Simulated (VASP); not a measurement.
Given:

```xyz
3
Lattice="3.8005 0.0000 0.0000 -1.9002 3.2913 0.0000 0.0000 0.0000 7.0791" Properties=species:S:1:pos:R:3 pbc="T T T"
Si     0.0000     0.0000     0.0000
Te     0.0000     2.1942     5.4750
Te     1.9002     1.0971     1.6041
```
Cell charge +0.1.

Method: PBE GGA, VASP's PBE PAW potentials (set 64) (plane waves; VASP). Settings: NELECT = 15.9, 400 eV cut-off, 8×8×4 Γ-centred mesh, Gaussian smearing of 0.050 eV, potentials Si Te.

The cell is charged, with a uniform compensating background.

Question: Predict the energy per atom (σ→0), pressure, largest force.

Answer: 
```json
{
 "energy per atom (σ→0)": "-4.040 eV/atom",
 "pressure": "-1.41 GPa",
 "largest_force": "0.323 eV/Å"
}
```

Total energies compare only between runs with the same potentials, cut-off and functional.

The structure comes from a computed database's SiTe2 entry (P-3m1); how it stands against other phases isn't given here. The cell was not relaxed at this level. The run is one of a series of settings (ISMEAR = 0, NELECT = 15.9, SIGMA = 0.05 against the base run), some of them coarse on purpose.
